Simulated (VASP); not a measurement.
VASP runs on FeAl (CsCl type) share one base input (PBE GGA, plane waves, VASP's PBE PAW potentials (set 64)) and change the settings named in each case.

### INCAR
```
ALGO = Normal
EDIFF = 1E-6
ENCUT = 400
GGA = PE
ISIF = 2
ISMEAR = 1
LASPH = .True.
LCHARG = .False.
LMAXMIX = 4
LREAL = .False.
LWAVE = .False.
NELM = 100
PREC = Accurate
SIGMA = 0.1
SYSTEM = FeAl
```

### KPOINTS
```
Automatic
0
gamma
 11 12 11
```

File POSCAR:
```
FeAl
1
    2.9102120000     0.0000000000     0.0000000000
    0.0000000000     2.8524460000     0.0000000000
    0.0000000000     0.0000000000     2.8970010000
Al Fe
1 1
Direct
  0.5000000000   0.5000000000   0.5000000000
  0.0093600000   0.0000000000   0.0000000000
```

POTCAR, in this order: Al Fe (PBE.64 set). Program: vasp_std.

| change | E(σ→0) (eV/atom) | pressure (GPa) | −TS (eV) |
|---|---|---|---|
| base run | -6.3012 | -3.37 | -0.0003 |
| SIGMA = 0.2 | -6.3014 | -3.38 | -0.0004 |
| ISMEAR = 0, SIGMA = 0.02 | -6.3013 | -3.38 | -0.0005 |
| ISMEAR = 0, SIGMA = 0.2 | -6.3018 | -3.10 | -0.0594 |
| ISMEAR = -1, SIGMA = 0.2 | … | … | … |
| SIGMA = 0.3 | -6.3014 | -3.37 | -0.0004 |
| ISMEAR = 2 | -6.3012 | -3.37 | 0.0000 |
| ISMEAR = -5, SIGMA removed | -6.3021 | -3.42 | 0.0000 |
| ISMEAR = -4, SIGMA removed | … | … | 0.0000 |

### Question
Some entries are withheld; supply them.

### Answer

- ISMEAR = -4, SIGMA removed, E(σ→0) (eV/atom): -6.2832
- ISMEAR = -4, SIGMA removed, pressure (GPa): -3.07
- ISMEAR = -1, SIGMA = 0.2, E(σ→0) (eV/atom): -6.3107
- ISMEAR = -1, SIGMA = 0.2, pressure (GPa): -2.06
- ISMEAR = -1, SIGMA = 0.2, −TS (eV): -0.3204

Left out are runs that ran out of time, are held back, or changed the cell or the kind of run, fixed moments of cells without a moment, rows past the twelfth, gaps on odd meshes, pressures of charged cells and columns that move by less than the noise.

The compound is FeAl in the CsCl type structure. The cell was not relaxed at this level, it is distorted from the ideal structure. The run is not spin-polarised, so no magnetic state was tried. The electron count is odd and the run is not spin-polarised, which forces a metal.
